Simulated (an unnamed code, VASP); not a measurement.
# Cd2H3I: VASP beside the unnamed code, part 2 of 2

Wanted: the spread between two codes on one cell, functional and k mesh. The cell is invented: As first built, before any earlier steps moved the atoms or strained the cell (in the runner's words): Cd for Sr in the Sr2H3I structure of space group P-3m1. It may not be a known or stable phase. The cell is taken from a series of runs on this material, whose earlier steps may have relaxed, scaled, displaced or heated it; both programs get it as it stands.

VASP 6.6.1 and the unnamed code.

So far: Set-up; the unnamed code: relaxation of cell and atoms, PBE; VASP: relaxation of cell and atoms, PBE.

### Step 3. VASP: relaxation of cell and atoms, PBE (continued)

Level of this step: VASP Kohn-Sham DFT of a periodic cell, PBE, VASP PAW PBE potentials, recommended; plane waves and PAW (Cd, H, I); invented cell (VASP).

Numbers of over 12 decimals in the logs are rounded to 6 here.

From OUTCAR (step 3):

```text
 ion  position               nearest neighbor table
   1  0.667  0.333  0.679-   5 2.18   5 2.18   5 2.18   4 2.19   6 3.08   6 3.08   6 3.08   2 3.26
                             2 3.26   2 3.26
   2  0.333  0.667  0.321-   4 2.18   4 2.18   4 2.18   5 2.19   6 3.08   6 3.08   6 3.08   1 3.26
                             1 3.26   1 3.26
   3  0.000  0.000  0.500-
   4  0.667  0.333  0.357-   2 2.18   2 2.18   2 2.18   1 2.19
   5  0.333  0.667  0.643-   1 2.18   1 2.18   1 2.18   2 2.19
   6  0.000  0.000  0.000-   1 3.08   2 3.08   1 3.08   2 3.08   1 3.08   2 3.08

----------------------------------------------------------------------------------------

  volume of cell :      83.2101

  direct lattice vectors                    reciprocal lattice vectors
     3.757722679  0.000000000  0.000000000     0.266118627  0.153643661  0.000000000
    -1.878861340  3.254283301  0.000000000     0.000000000  0.307287322  0.000000000
     0.000000000  0.000000000  6.804496785     0.000000000  0.000000000  0.146961639

 Following reciprocal coordinates:
            Coordinates               Weight
  0.000000  0.000000  0.000000      1.000000
  0.166667 -0.000000  0.000000      6.000000
  0.333333  0.000000  0.000000      6.000000
  0.500000  0.000000  0.000000      3.000000
  0.166667  0.166667  0.000000      6.000000
  0.333333  0.166667  0.000000     12.000000
  0.333333  0.333333  0.000000      2.000000
  0.000000  0.000000  0.250000      2.000000
  0.166667 -0.000000  0.250000      6.000000
  0.000000  0.166667  0.250000      6.000000
  0.333333  0.000000  0.250000      6.000000
  0.000000  0.333333  0.250000      6.000000
  0.500000  0.000000  0.250000      6.000000
[...]
13      -1.6154      2.00000
     14      -0.4089      2.00000
     15       0.2042      2.00000
     16       1.0984      2.00000
     17       1.3721      2.00000
     18       3.3571      0.00000
     19       4.5295      0.00000
     20       7.0794      0.00000
     21       8.1134      0.00000

 k-point    16 :      -0.1667    0.5000    0.2500
  band No.  band energies     occupation
      1      -9.5169      2.00000
      2      -6.0291      2.00000
      3      -5.8927      2.00000
      4      -5.8546      2.00000
      5      -5.7094      2.00000
      6      -5.5403      2.00000
      7      -5.4679      2.00000
      8      -5.4494      2.00000
      9      -5.3648      2.00000
     10      -5.3535      2.00000
     11      -5.2617      2.00000
     12      -2.7576      2.00000
     13      -1.3643      2.00000
     14      -0.5672      2.00000
     15       0.4563      2.00000
     16       0.5229      2.00000
     17       1.8778      2.00000
     18       3.4138      0.00000
     19       4.2019      0.00000
     20       7.2624      0.00000
     21       8.1325      0.00000

 k-point    17 :       0.3333    0.3333    0.2500
  band No.  band energies     occupation
      1      -9.4095      2.00000
      2      -5.9469      2.00000
      3      -5.9469      2.00000
      4      -5.8841      2.00000
      5      -5.6252      2.00000
      6      -5.5845      2.00000
      7      -5.5845      2.00000
      8      -5.3834      2.00000
      9      -5.3636      2.00000
     10      -5.3636      2.00000
     11      -5.2604      2.00000
     12      -1.4469      2.00000
     13      -1.4469      2.00000
     14      -0.5691      2.00000
     15      -0.2277      2.00000
     16      -0.2277      2.00000
     17       1.2112      2.00000
     18       3.5121      0.00000
     19       3.5121      0.00000
     20       7.0873      0.00000
     21       8.4992      0.00000

 k-point    18 :       0.0000    0.0000    0.5000
  band No.  band energies     occupation
      1     -10.2403      2.00000
      2      -6.1234      2.00000
      3      -5.7669      2.00000
      4      -5.7669      2.00000
      5      -5.7174      2.00000
      6      -5.6478      2.00000
      7      -5.6478      2.00000
      8      -5.4008      2.00000
      9      -5.4008      2.00000
     10      -5.3637      2.00000
     11      -5.2729      2.00000
     12      -5.2729      2.00000
     13      -0.4533      2.00000
     14      -0.3883      2.00000
     15       2.2511      2.00000
     16       2.2511      2.00000
     17       3.5106      0.00000
     18       6.1272      0.00000
     19       8.1715      0.00000
     20       9.1453      0.00000
     21       9.5339      0.00000

------------------------ aborting loop because EDIFF is reached ----------------------------------------

  FORCE on cell =-STRESS in cart. coord.  units (eV):
  Direction    XX          YY          ZZ          XY          YZ          ZX
  --------------------------------------------------------------------------------------
  augment    27.21546    27.21548    27.42711     0.00002    -0.00000     0.00000
  -------------------------------------------------------------------------------------
  Total        0.0079082      0.0079082     -0.0924865      0.0000000      0.0000000      0.0000000
  in kB        0.1357741      0.1357741     -1.5878800      0.0000000      0.0000000      0.0000000
  external PRESSURE =      -0.4387772 kB  Pullay stress =       0.0000000 kB

 VOLUME and BASIS-vectors are now :
 -----------------------------------------------------------------------------
  energy-cutoff  :      600.00
  volume of cell :       93.32
      direct lattice vectors                 reciprocal lattice vectors
     3.904365105 -0.000000000 -0.000000000     0.256123588  0.147873023 -0.000000000
    -1.952182553  3.381279367  0.000000000     0.000000000  0.295746045  0.000000000
     0.000000000 -0.000000000  7.068704007    -0.000000000 -0.000000000  0.141468648

 POSITION                                       TOTAL-FORCE (eV/Angst)
 -----------------------------------------------------------------------------------
      1.95218      1.12709      4.69115         0.000000     -0.000000      0.007780
     -0.00000      2.25419      2.37756        -0.000000      0.000000     -0.007780
      0.00000     -0.00000      3.53435         0.000000      0.000000     -0.000000
      1.95218      1.12709      2.48272         0.000000     -0.000000      0.003595
     -0.00000      2.25419      4.58599        -0.000000      0.000000     -0.003595
      0.00000      0.00000      0.00000         0.000000      0.000000     -0.000000
 -----------------------------------------------------------------------------------
    total drift:                               -0.000000      0.000000      0.000000

  FREE ENERGIE OF THE ION-ELECTRON SYSTEM (eV)
  ---------------------------------------------------
  free  energy   TOTEN  =       -10.3435300249 eV

  energy  without entropy=      -10.3417637224  energy(sigma->0) =      -10.34264687

 reached required accuracy - stopping structural energy minimisation

[... 6 further parts left out ...]
```

### Step 4. Side by side

Known differences besides the potentials themselves: the data sets hold 60 valence electrons in the unnamed code (on its default PAW (the set named soft_2) files) and 34 in VASP; the cutoff is 420 eV in the unnamed code and 600 eV in VASP; the unnamed code adds a Pulay correction to the stress that steers its cell, VASP none. Total energies have different zeros and are not compared.

Compared:

| quantity | unnamed code | VASP | difference |
| --- | --- | --- | --- |
| volume (Å³) | 95.21 | 93.32 | +2.02 % |
| edge a after relaxation, in the typed setting (Å) | 4.064 | 3.904 | +4.09 % |
| edge c after relaxation, in the typed setting (Å) | 6.657 | 7.069 | -5.83 % |

### Step 5. Summary of results

| Quantity | Value |
| --- | --- |
| difference in edge c after relaxation, in the typed setting (relaxation of cell and atoms, PBE) | -5.8 % |

**Reading.** The difference in edge c after relaxation, in the typed setting is -5.8 % (relaxation of cell and atoms, PBE), beyond the 1.2 % picked in this series as the mark of a large difference, as far as the stopping tolerances let one tell. The data sets hold unlike numbers of valence electrons (60 in the unnamed code and 34 in VASP), so part of the differences may come from the potentials. The two walks of the relaxation of cell and atoms, PBE pair probably ended in different structures or states, so their differences don't measure the programs' agreement. What causes the difference of the relaxation of cell and atoms, PBE pair stays open here. Such differences can come from data sets, numerical settings and the points named under the comparisons, not from the functional's error against experiment.

What the underlying runs cost (cell relaxation, PBE, Cd2H3I, 6 atoms, k-mesh 6×6×4), on shared hosts:

| program | cutoff | hardware | wall time |
| --- | --- | --- | --- |
| VASP | 600 eV | 1 MPI rank of an x86-64 processor (model not recorded) | not given |
| unnamed code | 420 eV | 2 threads of Arm Neoverse V2 | 22 s |

[Lines on the potential files, build, host, timing and source positions are cut from VASP's logs without a mark.]

[Logs are printed without paths, hosts, clocks, repeated set-up lines and the standing remarks that a program may print on its own settings, such as how far it seeks lower states.]

[Hosts, paths, dates, database ids (printed as entryN), source tags and the programs' standing remarks are cut or masked in the printed files.]

[VASP runs that did not converge can be left out without a line of their own.]
